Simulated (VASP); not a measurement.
A 71-atom supercell of ZnO (wurtzite) holds Zn vacancy in charge state -2. It is relaxed twice with PBE, with the total moment held at 0 and at 2 μB. The energies compared are single points at these two PBE geometries, without further relaxation. Computed with HSE06 screened hybrid, VASP's PBE PAW potentials (set 64) (plane waves; VASP). Run with PREC = Normal, LREAL = Auto, ISYM = 0, NELECT = 638.0, EDIFF = 1E-5, 400 eV cut-off, 1×1×1 Γ-centred mesh, Gaussian smearing of 0.050 eV, potentials Zn O.

The cell is charged, with a uniform compensating background. The supercell is sampled at Γ alone, which is coarse: total energies, pressure and levels can be off, energies of defects by several tenths of an eV.

Question: Which spin state lies lower, and by how much?

Answer: The state with 0 μB lies lower, by 1.76 eV.

The cell is a supercell with a defect, built from ZnO (wurtzite). The cell's shape comes from a PBE relaxation.
